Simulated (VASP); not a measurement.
A cell of Mg2Si (antifluorite) near equilibrium:

```yaml
crystal:
  lattice:
    - [0.00000, 3.16418, 3.16418]
    - [3.16418, 0.00000, 3.16418]
    - [3.16418, 3.16418, 0.00000]
  atoms:
    - { symbol: Mg, position: [0.25000, 0.25000, 0.25000] }
    - { symbol: Mg, position: [0.75000, 0.75000, 0.75000] }
    - { symbol: Si, position: [0.00000, 0.00000, 0.00000] }
```

Computed with r2SCAN meta-GGA, VASP's PBE PAW potentials (set 64) (plane waves; VASP 6.6.1).

```json
[
 {"run": "as it is", "ΔE (meV/atom)": "0.0", "σxx": "-0.02", "σyy": "-0.02", "σzz": "-0.02", "largest shear component, with its sign (GPa)": "0.00", "largest force (eV/Å)": "0.000", "gap (eV)": "0.44"},
 {"run": "after one change", "ΔE (meV/atom)": "2.0", "σxx": "-1.49", "σyy": "-0.47", "σzz": "-1.49", "largest shear component, with its sign (GPa)": "0.00", "largest force (eV/Å)": "0.000", "gap (eV)": "0.40"}
]
```
Stress is in GPa, positive when the cell is compressed; gaps are those on the k-mesh, and 0.00 means metallic.

### Question
Which change was made?
A) biaxial strain of -0.5 % in the yz plane
B) biaxial strain of +1.0 % in the xz plane
C) biaxial strain of -4.0 % in the xy plane
D) isotropic strain of +1.5 %

### Answer
B, biaxial strain of +1.0 % in the xz plane

The compound is Mg2Si in the antifluorite structure.
